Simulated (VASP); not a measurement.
# BaPbSO with PBEsol: from relaxation to properties, part 2 of 6

Wanted: the relaxed cell of BaPbSO and its properties. The cell is invented: it takes the structure of COD entry 5910030, BaO (space group 225 there), with some of its atoms replaced by other elements, volume scaled by an estimate. It may not be a known or stable phase. The atoms of the start are displaced at random from the sites of a R3m cell.

VASP 6.6.1, plane waves and PAW; the level of theory is named at each step.

So far, gap on the k-mesh (eV): step 2 (rough relaxation of the start cell) 1.99.

### Step 3. Full relaxation (PBEsol)

Level of this step: PBEsol; plane waves and PAW (Pb_d, Ba_sv, S, O); invented cell (VASP).

Properties are meant for the cell that this level of theory prefers, so cell and atoms are relaxed first (ISIF = 3) until forces and stress are small; EDIFFG sets the threshold.

INCAR

```
SYSTEM = BaPbSO
PREC = Accurate
ENCUT = 520
EDIFF = 1E-06
NELM = 100
ISMEAR = -1
SIGMA = 0.05
LREAL = .FALSE.
ALGO = Normal
GGA = PS
NBANDS = 24
LORBIT = 11
LWAVE = .FALSE.
LCHARG = .FALSE.
KPAR = 2
IBRION = 2
NSW = 60
ISIF = 3
EDIFFG = -0.01
```

POSCAR

```
BaPbSO
1.0
    3.5020516600     -2.0260008600      0.0000000000
    3.5020516600      2.0260008600      0.0000000000
   -2.3366172400      0.0000000000      6.6851899800
Pb Ba S O
1 1 1 1
Direct
    0.5034421680      0.5034421680      0.5180477100
    0.9809848210      0.9809848210      0.9446264060
    0.7571568430      0.7571568430      0.2741860540
    0.2545546840      0.2545546840      0.7641158310
```

KPOINTS

```
Automatic mesh
0
Gamma
7 7 4
0 0 0
```

PAW data sets: Pb_d, Ba_sv, S and O (PBE family, release 64).

The cell reached was symmetrised within 0.01 Å before this step, which raises the operations from 1 to 2, which the run then keeps.

Started as:

```sh
$ mpirun -np 2 vasp_std
```

The log of the run:

```text
[banner, memory and clock lines left out]
running    2 mpi-ranks, on    1 nodes
 distrk:  each k-point on    1 cores,    2 groups
 distr:  one band on    1 cores,    1 groups

 POSCAR found type information on POSCAR PbBaS O
 POSCAR found :  4 types and       4 ions
 [... a notice as in an earlier step ...]

 LDA part: xc-table for (Slater+PW92), standard interpolation
 POSCAR, INCAR and KPOINTS ok, starting setup
 FFT: planning ... GRIDC
 FFT: planning ... GRID_SOFT
 FFT: planning ... GRID
 WAVECAR not read
 entering main loop
       N       E                     dE             d eps       ncg     rms          rms(c)
DAV:   1     0.338661744699E+03    0.33866E+03   -0.17061E+04  2880   0.151E+03
DAV:   2     0.125352615461E+02   -0.32613E+03   -0.31183E+03  3088   0.382E+02
DAV:   3    -0.238575924059E+02   -0.36393E+02   -0.35580E+02  3920   0.130E+02
DAV:   4    -0.253022078112E+02   -0.14446E+01   -0.14420E+01  4112   0.256E+01
DAV:   5    -0.253446623804E+02   -0.42455E-01   -0.42447E-01  4032   0.379E+00    0.108E+01
DAV:   6    -0.221846636018E+02    0.31600E+01   -0.16627E+01  3936   0.286E+01    0.770E+00
DAV:   7    -0.218118050564E+02    0.37286E+00   -0.38120E+00  3336   0.108E+01    0.330E+00
DAV:   8    -0.217308747703E+02    0.80930E-01   -0.58241E-01  4008   0.546E+00    0.125E+00
DAV:   9    -0.217346889626E+02   -0.38142E-02   -0.54627E-02  3824   0.168E+00    0.399E-01
DAV:  10    -0.217349208292E+02   -0.23187E-03   -0.94272E-03  4312   0.946E-01    0.175E-01
DAV:  11    -0.217351548970E+02   -0.23407E-03   -0.12551E-03  4000   0.252E-01    0.105E-01
DAV:  12    -0.217352650782E+02   -0.11018E-03   -0.33318E-04  3824   0.168E-01    0.164E-02
DAV:  13    -0.217352705707E+02   -0.54925E-05   -0.57856E-05  4016   0.579E-02    0.126E-02
DAV:  14    -0.217352709828E+02   -0.41211E-06   -0.62863E-06  4000   0.159E-02
   1 F= -.21735271E+02 E0= -.21735271E+02  d E =-.217353E+02
 curvature:   0.00 expect dE= 0.000E+00 dE for cont linesearch  0.000E+00
 trial: gam= 0.00000 g(F)=  0.559E-04 g(S)=  0.650E-04 ort = 0.000E+00 (trialstep = 0.100E+01)
 search vector abs. value=  0.121E-03
 bond charge predicted
       N       E                     dE             d eps       ncg     rms          rms(c)
DAV:   1    -0.217357214337E+02   -0.45086E-03   -0.30570E-02  3520   0.157E+00    0.118E-01
DAV:   2    -0.217354512312E+02    0.27020E-03   -0.14160E-03  3824   0.339E-01    0.479E-02
DAV:   3    -0.217353843688E+02    0.66862E-04   -0.32398E-04  4432   0.201E-01    0.265E-02
DAV:   4    -0.217353642171E+02    0.20152E-04   -0.86280E-05  4384   0.887E-02    0.109E-02
DAV:   5    -0.217353631219E+02    0.10951E-05   -0.88853E-06  3616   0.229E-02    0.572E-03
DAV:   6    -0.217353622257E+02    0.89626E-06   -0.15765E-06  2152   0.123E-02
   2 F= -.21735362E+02 E0= -.21735362E+02  d E =-.912429E-04
[...]
3 F= -.21735386E+02 E0= -.21735386E+02  d E =-.115015E-03
[...]
4 F= -.21735440E+02 E0= -.21735440E+02  d E =-.536408E-04
[...]
5 F= -.21735450E+02 E0= -.21735450E+02  d E =-.637091E-04
 curvature:  -1.48 expect dE=-0.446E-04 dE for cont linesearch -0.479E-07
 trial: gam= 0.21162 g(F)=  0.126E-04 g(S)=  0.175E-04 ort =-0.230E-05 (trialstep = 0.103E+01)
 search vector abs. value=  0.364E-04
 bond charge predicted
       N       E                     dE             d eps       ncg     rms          rms(c)
DAV:   1    -0.217355001293E+02   -0.50572E-04   -0.65900E-03  2920   0.547E-01    0.336E-02
DAV:   2    -0.217354883687E+02    0.11761E-04   -0.22123E-04  3840   0.120E-01    0.185E-02
DAV:   3    -0.217354756896E+02    0.12679E-04   -0.17552E-05  4352   0.440E-02    0.774E-03
DAV:   4    -0.217354732465E+02    0.24431E-05   -0.72528E-06  4352   0.255E-02    0.194E-03
DAV:   5    -0.217354732200E+02    0.26530E-07   -0.89870E-07  1960   0.713E-03
   6 F= -.21735473E+02 E0= -.21735473E+02  d E =-.235134E-04
 trial-energy change:   -0.000024  1 .order   -0.000022   -0.000031   -0.000014
 step:   1.9419(harm=  1.9419)  dis= 0.00153  next Energy=   -21.735478 (dE=-0.287E-04)
 reached required accuracy - stopping structural energy minimisation
```

It took 89 s on 2 MPI ranks of Intel Xeon 6975P-C (Granite Rapids), shared host; peak memory 0.64 GiB.

OUTCAR, selected parts (step 3):

```text
  LATTYP: Found a base centered monoclinic cell.
 ALAT       =     7.0041033200
 B/A-ratio  =     0.5785182678
 C/A-ratio  =     1.0110895349
 COS(beta)  =    -0.3299479371

 Subroutine GETGRP returns: Found  2 space group operations
 (whereof  2 operations were pure point group operations)

The static configuration has the point symmetry C_1h.

 Found     60 irreducible k-points:

   k-points           NKPTS =     60   k-points in BZ     NKDIM =     60   number of bands    NBANDS=     24

   dimension x,y,z NGX =    30 NGY =   30 NGZ =   54
   dimension x,y,z NGXF=    60 NGYF=   60 NGZF=  108

   ENCUT  =  520.0 eV  38.22 Ry    6.18 a.u.   7.52  7.52 13.17*2*pi/ulx,y,z

   NELECT =      36.0000    total number of electrons

 E-fermi :   4.5189

 k-point     1 :       0.0000    0.0000    0.0000
  band No.  band energies     occupation
    ...
     14       1.9307      2.00000
     15       2.2589      2.00000
     16       2.3714      2.00000
     17       2.6467      2.00000
     18       2.6664      2.00000
     19       6.0100      0.00000
     20       8.2091      0.00000
     21       8.2517      0.00000
     22       8.2656      0.00000
     23       8.7363      0.00000
    ...

 k-point     2 :       0.1429    0.0000    0.0000
  band No.  band energies     occupation
    ...
     14       1.8273      2.00000
     15       1.8841      2.00000
     16       2.4513      2.00000
     17       2.6184      2.00000
     18       3.1812      2.00000
     19       6.2578      0.00000
     20       7.1419      0.00000
     21       8.1099      0.00000
     22       8.2575      0.00000
     23       8.7565      0.00000
    ...

  Total       -0.0001189     -0.0069665      0.0184869      0.0000000      0.0000000     -0.0081702
  in kB       -0.0020050     -0.1174940      0.3117917      0.0000000      0.0000000     -0.1377957
  external PRESSURE =       0.0640975 kB  Pullay stress =       0.0000000 kB

  energy-cutoff  :      520.00
  volume of cell :       95.00
      direct lattice vectors                 reciprocal lattice vectors
     3.505789151 -2.028432373  0.001940496     0.142593639 -0.246495770  0.049866855
     3.505789151  2.028432373  0.001940496     0.142593639  0.246495770  0.049866855
    -2.335401646  0.000000000  6.678051440    -0.000082869  0.000000000  0.149715299

 POSITION                                       TOTAL-FORCE (eV/Angst)
 -----------------------------------------------------------------------------------
      2.32057      0.00000      3.45661        -0.000399      0.000000      0.001711
      4.67203      0.00000      6.31036        -0.000231      0.000000     -0.005898
      4.66770      0.00000      1.83443         0.000584      0.000000      0.000377
      0.00079      0.00000      5.10994         0.000047      0.000000      0.003810
 -----------------------------------------------------------------------------------
    total drift:                                0.000086      0.000000     -0.000705

  FREE ENERGIE OF THE ION-ELECTRON SYSTEM (eV)
  ---------------------------------------------------
  free  energy   TOTEN  =       -21.7354732200 eV

  energy  without entropy=      -21.7354732195  energy(sigma->0) =      -21.73547322

 total charge
# of ion       s       p       d       tot
------------------------------------------
    1        1.476   0.520   9.844  11.841
    2        2.013   5.596   0.367   7.977
    3        1.333   2.365   0.000   3.698
    4        1.568   3.315   0.000   4.882
--------------------------------------------------
tot          6.390  11.797  10.211  28.398

[... 1 part as in an earlier step ...]

[... 7 further parts left out ...]
```

The run keeps the 2 symmetry operations of its start, so it cannot find a distortion of lower symmetry.

Step by step:

```csv
step,energy less that of the first step (eV),largest force (eV/Å),pressure (GPa),volume (Å³)
1,0.0000,0.0242,0.05,94.86
2,-0.0001,0.0221,0.00,94.96
3,-0.0001,0.0206,-0.06,95.07
4,-0.0002,0.0134,-0.02,95.02
5,-0.0002,0.0121,0.01,94.99
6,-0.0002,0.0059,0.01,95.00
```

```csv
cell as run,before,after,change
a (Å),4.046,4.050,+0.1 %
b (Å),4.046,4.050,+0.1 %
c (Å),7.082,7.075,-0.1 %
α (°),106.59,106.58,-0.0 %
β (°),106.59,106.58,-0.0 %
volume (Å³/atom),23.72,23.75,+0.1 %
```

The relaxed structure:

```cif
data_structure
_symmetry_space_group_name_H-M 'P 1'
_symmetry_Int_Tables_number 1
_cell_length_a 4.0503
_cell_length_b 4.0503
_cell_length_c 7.0746
_cell_angle_alpha 106.575
_cell_angle_beta 106.575
_cell_angle_gamma 60.107
_cell_volume 95.00
loop_
_atom_site_label
_atom_site_type_symbol
_atom_site_fract_x
_atom_site_fract_y
_atom_site_fract_z
_atom_site_occupancy
Pb1 Pb 0.50327 0.50327 0.51731 1
Ba2 Ba 0.98088 0.98088 0.94437 1
S3 S 0.75706 0.75706 0.27425 1
O4 O 0.25493 0.25493 0.76504 1
```

Numbers from this step:

```
irreducible k-points            : 60
symmetry operations             : 2
free energy (TOTEN)             : -21.74 eV
Fermi energy                    : 4.519 eV
pressure                        : 0.006410 GPa
valence top at k                : 0, 0, 0.5
conduction bottom at k          : 0, 0, 0.5
least direct gap at k           : 0, 0, 0.5
SCF cycles over all ionic steps : 41
gap on the k-mesh               : 1.844 eV
least direct gap on the k-mesh  : 1.844 eV
```

It ends with a largest force of 0.006 eV/Å and a pressure of 0.01 GPa.

### Step 4. Density, ELF and potential (PBEsol)

The relaxed cell gets a fresh self-consistent run, on a basis set for its own volume, to fix the density and to check the remaining stress.

INCAR: that of step 3 with these lines changed.

```diff
@@ -13,7 +13,5 @@
 LWAVE = .FALSE.
-LCHARG = .FALSE.
-KPAR = 2
-IBRION = 2
-NSW = 60
-ISIF = 3
-EDIFFG = -0.01
+LCHARG = .TRUE.
+ISIF = 2
+LELF = .TRUE.
+LVHAR = .TRUE.
```

POSCAR

```
BaPbSO
1.0
    3.5057891512     -2.0284323734      0.0019404956
    3.5057891512      2.0284323734      0.0019404956
   -2.3354016464      0.0000000000      6.6780514396
Pb Ba S O
1 1 1 1
Direct
    0.5032683330      0.5032683330      0.5173146894
    0.9808797546      0.9808797546      0.9443702113
    0.7570610090      0.7570610090      0.2742546812
    0.2549294194      0.2549294194      0.7650364191
```

KPOINTS is that of step 3.

Started as:

```sh
$ mpirun -np 2 vasp_std
```

The log of the run:

```text
[banner, memory and clock lines left out]
running    2 mpi-ranks, on    1 nodes
 distrk:  each k-point on    2 cores,    1 groups
 distr:  one band on    1 cores,    2 groups

 POSCAR found type information on POSCAR PbBaS O
 POSCAR found :  4 types and       4 ions
 [... a notice as in an earlier step ...]

 LDA part: xc-table for (Slater+PW92), standard interpolation
 POSCAR, INCAR and KPOINTS ok, starting setup
 FFT: planning ... GRIDC
 FFT: planning ... GRID_SOFT
 FFT: planning ... GRID
 WAVECAR not read
 entering main loop
       N       E                     dE             d eps       ncg     rms          rms(c)
DAV:   1     0.335883268496E+03    0.33588E+03   -0.16942E+04  2880   0.151E+03
DAV:   2     0.115363663161E+02   -0.32435E+03   -0.30956E+03  3144   0.378E+02
DAV:   3    -0.238192740787E+02   -0.35356E+02   -0.34724E+02  3880   0.128E+02
DAV:   4    -0.253183295315E+02   -0.14991E+01   -0.14961E+01  4152   0.264E+01
DAV:   5    -0.253633282490E+02   -0.44999E-01   -0.44990E-01  4016   0.372E+00    0.109E+01
DAV:   6    -0.221903927950E+02    0.31729E+01   -0.16715E+01  3928   0.286E+01    0.771E+00
DAV:   7    -0.218142054617E+02    0.37619E+00   -0.38301E+00  3360   0.108E+01    0.331E+00
DAV:   8    -0.217310787340E+02    0.83127E-01   -0.58175E-01  4000   0.549E+00    0.125E+00
DAV:   9    -0.217349745236E+02   -0.38958E-02   -0.55468E-02  3880   0.168E+00    0.397E-01
DAV:  10    -0.217351875765E+02   -0.21305E-03   -0.92855E-03  4368   0.934E-01    0.177E-01
DAV:  11    -0.217354258160E+02   -0.23824E-03   -0.12707E-03  4024   0.251E-01    0.103E-01
DAV:  12    -0.217355321729E+02   -0.10636E-03   -0.33750E-04  3840   0.173E-01    0.156E-02
DAV:  13    -0.217355374630E+02   -0.52901E-05   -0.59850E-05  4016   0.598E-02    0.126E-02
DAV:  14    -0.217355379561E+02   -0.49314E-06   -0.67204E-06  4320   0.167E-02
   1 F= -.21735538E+02 E0= -.21735538E+02  d E =-.480768E-09
```

Elapsed: 32 s, on 2 MPI ranks; peak memory 0.48 GiB.

Parts of OUTCAR (step 4):

```text
  LATTYP: Found a base centered monoclinic cell.
 ALAT       =     7.0115793765
 B/A-ratio  =     0.5785949968
 C/A-ratio  =     1.0089931858
 COS(beta)  =    -0.3295865640

The static configuration has the point symmetry C_1h.

 Found     60 irreducible k-points:

   ENCUT  =  520.0 eV  38.22 Ry    6.18 a.u.   7.53  7.53 13.15*2*pi/ulx,y,z

   NELECT =      36.0000    total number of electrons

 E-fermi :   4.5211

 k-point     1 :       0.0000    0.0000    0.0000
  band No.  band energies     occupation
    ...
     14       1.9310      2.00000
     15       2.2589      2.00000
     16       2.3715      2.00000
     17       2.6464      2.00000
     18       2.6661      2.00000
     19       6.0097      0.00000
     20       8.2090      0.00000
     21       8.2516      0.00000
     22       8.2653      0.00000
     23       8.7361      0.00000
    ...

 k-point     2 :       0.1429    0.0000    0.0000
  band No.  band energies     occupation
    ...
     14       1.8273      2.00000
     15       1.8844      2.00000
     16       2.4514      2.00000
     17       2.6183      2.00000
     18       3.1812      2.00000
     19       6.2575      0.00000
     20       7.1417      0.00000
     21       8.1098      0.00000
     22       8.2571      0.00000
     23       8.7562      0.00000
    ...

  Total       -0.0002457     -0.0056860      0.0154738      0.0000000      0.0000000     -0.0069774
  in kB       -0.0041433     -0.0958983      0.2609736      0.0000000      0.0000000     -0.1176769
  external PRESSURE =       0.0536440 kB  Pullay stress =       0.0000000 kB

 POSITION                                       TOTAL-FORCE (eV/Angst)
 -----------------------------------------------------------------------------------
      2.32057      0.00000      3.45661        -0.000543      0.000000      0.002295
      4.67203      0.00000      6.31036        -0.000283      0.000000     -0.005781
      4.66770      0.00000      1.83443         0.000591      0.000000     -0.000072
      0.00079      0.00000      5.10994         0.000235      0.000000      0.003558
 -----------------------------------------------------------------------------------
    total drift:                                0.000055     -0.000000     -0.000815

  FREE ENERGIE OF THE ION-ELECTRON SYSTEM (eV)
  ---------------------------------------------------
  free  energy   TOTEN  =       -21.7355379561 eV

  energy  without entropy=      -21.7355379556  energy(sigma->0) =      -21.73553796

[... 5 parts as in an earlier step ...]

[... 7 further parts left out ...]
```

This step gave:

| Item | Value |
| --- | --- |
| SCF cycles | 14 |
| Fermi energy | 4.521 eV |
| pressure | 0.005364 GPa |

Valence electrons inside each PAW sphere by angular momentum. Sphere charges, by row:

```csv
atom,s (e),p (e),d (e),tot (e)
Pb1,1.476,0.52,9.844,11.84
Ba2,2.013,5.596,0.367,7.977
S3,1.333,2.365,0,3.698
O4,1.568,3.315,0,4.882
```

ELF in the ac plane at fractional y = 0.255, with atoms of O within 0.2 Å of it. It is the smooth field of the valence electrons, not physical close to the nuclei.

Ten even steps from '_' (0.02) to '@' (0.87), each cell a mean:
```
##==....::--..__..++@@@@@@@@
++::..--****--....++%%@@@@%%
::..++##%%%%**--..--##%%##++
..==%%@@@@@@%%==....==++==::
==%%@@####%%%%++..__....__..
**@@%%++**%%%%++..________::
##@@@@%%%%@@##--..______..::
**%%@@@@%%##==....::::....::
--**####++--....--==----....
..--==--::..::--==++==--::..
____..____..--==++++++==::..
________..::==++++++++==::..
________..::==++++++==--::__
________..::--======--::..__
________....::----::::..____
__________....::::....______
....______..........______..
....________......________..
____________....____________
____________________________
....__________________......
==::________________..--++++
##++..____________::**%%%%%%
%%++..__________..==%%@@@@@@
```
Columns run along a (4.1 Å), rows up along c (7.1 Å). Atoms in or near the plane, at fractional coordinates: O at (0.25, 0.77).

Valence density in the ac plane at fractional y = 0.255, with atoms of O within 0.2 Å of it. It is the smooth field of the valence electrons, not physical close to the nuclei.

Ten steps, logarithmic in the rise over the least value, from '_' (0.0 e/Å³) to '@' (7.0 e/Å³), each cell a mean:
```
==--............::--==++++++
--::::::::::::::::--==++++==
::::--==++++==--::--======--
::--++######++--::::------::
--++%%@@@@%%++--::........::
==**%%@@@@%%++--..........::
==**%%@@%%**==::..........::
--++**##**==--::..........::
::--====--::::::::----::::::
..::::::::..::--======--::..
..____....::--==++++++==::..
________..::==++****++==::..
________..::==++**++==--....
________..::====++==--::..__
________..::--------::..____
________....::::::::....____
________..............______
__________........__________
..________________________..
....____________________....
::..________________....::::
--::..______________..::----
==--..____________..--======
==--..__________..::==++++++
```
Columns run along a (4.1 Å), rows up along c (7.1 Å). Atoms in or near the plane, at fractional coordinates: O at (0.25, 0.77).

Electrostatic potential energy in the ac plane at fractional y = 0.255, with atoms of O within 0.2 Å of it. With pseudopotentials it is smooth inside the atoms' cores, unlike the true potential.

Values in eV, 24 rows by 14 columns, each cell a mean:
```
 -8  -5   0   2   3   3   3   1  -2  -6  -9 -11 -12 -11
 -6  -3   1   3   3   3   3   1  -2  -6  -9 -11 -11  -9
 -3   0   2   1  -1   0   2   2  -1  -5  -7  -8  -8  -6
  0   1  -3 -18 -25 -16   0   2   0  -3  -5  -6  -5  -3
  2  -1 -26 -34 -34 -33  -3   2   1   0  -2  -2  -1   1
  2  -6 -34 -34 -34 -30  -1   3   2   1   0   0   1   3
  3  -5 -31 -34 -29 -11   3   3   2   1   0   1   2   3
  3   1 -10 -15  -6   2   3   2   1   0  -1   0   2   3
  4   4   3   3   3   3   2   0  -3  -4  -3  -2   0   2
  3   4   4   4   3   2  -1  -4  -9 -12  -9  -4  -1   2
  3   4   4   4   2   0  -5 -13 -24 -26 -19  -9  -2   1
  3   3   3   3   1  -2  -9 -21 -32 -32 -21  -9  -2   1
  3   3   3   2   0  -3 -12 -23 -31 -28 -15  -5  -1   1
  3   3   3   2   0  -2  -9 -16 -20 -16  -7  -3   0   2
  3   3   3   2   1  -1  -4  -6  -6  -4  -2   0   2   3
  4   4   3   3   2   0  -1  -2  -2  -1   1   2   3   3
  3   3   3   3   2   2   1   1   1   2   2   3   3   3
  3   3   3   3   3   3   2   2   3   3   3   3   3   3
  2   2   3   3   3   3   3   3   3   3   3   3   2   2
  1   1   2   2   3   3   3   3   3   3   2   2   1   1
 -2  -1   1   2   2   3   3   3   2   2   0  -1  -2  -2
 -4  -3   0   1   2   3   3   2   1   0  -2  -4  -5  -6
 -7  -5  -1   0   2   2   2   2   0  -2  -6  -8  -9  -9
 -8  -5  -2   1   2   3   2   1  -1  -4  -8 -10 -11 -10
```
Columns run along a (4.1 Å; values clipped at the 3rd and 97th percentile), rows up along c (7.1 Å). Atoms in or near the plane, at fractional coordinates: O at (0.25, 0.77).

In this run the pressure is 0.01 GPa, small enough to go on.

(Continued in part 3 of 6.)

[Lines on the potential files, build, host, timing and source positions are cut from VASP's logs without a mark.]

[Logs are printed without paths, hosts, clocks, repeated set-up lines and the standing remarks that a program may print on its own settings, such as how far it seeks lower states.]

[Hosts, paths, dates, database ids (printed as entryN), source tags and the programs' standing remarks are cut or masked in the printed files.]

[A measured line is paired with the nearest computed mode of its activity, which favours agreement.]

[In band tables of VASP the shares of atoms and orbitals are scaled to a sum of 1 inside the atoms' spheres.]
